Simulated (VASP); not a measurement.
Method: PBEsol GGA, VASP's PBE PAW potentials (set 64) (plane waves; VASP).

Gaps are without spin-orbit coupling.

```
Item                                                  Result
---------------------------------------------  -------------
volume per atom                                21.05 Å³/atom
band gap (over mesh and band path)                   0.10 eV
smallest direct gap (over mesh and band path)        1.90 eV
Hill bulk modulus                                   56.8 GPa
Hill shear modulus                                  44.3 GPa
```

### Question
Which relaxed crystal gives these values?
(A) HgO, P3_121 (152)
(B) Mg2Si, Fm-3m (225)
(C) MoSeS, P-3m1 (164)
(D) PbF2, Fm-3m (225)

### Answer
B, Mg2Si, Fm-3m (225)
